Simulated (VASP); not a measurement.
Data:

```
LiNaZnS2
1.0
    3.94090     0.00000     0.00000
   -1.97045     3.41292     0.00000
    0.00000     0.00000     6.72454
Na Li Zn S
1 1 1 2
Direct
  0.00000   0.00000   0.02423
  0.33333   0.66667   0.35473
  0.66667   0.33333   0.61366
  0.33333   0.66667   0.73652
  0.66667   0.33333   0.27086
```

Computed with r2SCAN meta-GGA, VASP's PBE PAW potentials (set 64) (plane waves; VASP). Numerical set-up: 520 eV cut-off, 7×7×4 Γ-centred mesh, tetrahedra with Blöchl corrections, potentials Na_pv Li_sv Zn S.

Task: The job: NaLiZnS₂ (space group P3m1), 5 atoms, r2SCAN, static run, 520 eV, 7×7×4 Γ-centred mesh, followed in the same run by bands along high-symmetry lines (6 k-points per segment, 9 segments). Roughly how much core time does it take on a busy server core?

Result: About 4 core-minutes (one run on a shared machine, a rough figure). That includes the band path. The self-consistent part had 28 irreducible k-points, 21 bands, up to 2467 plane waves and 27 electronic steps.

The structure comes from a computed database's NaLiZnS2 entry (P3m1); how it stands against other phases isn't given here. It was relaxed first.
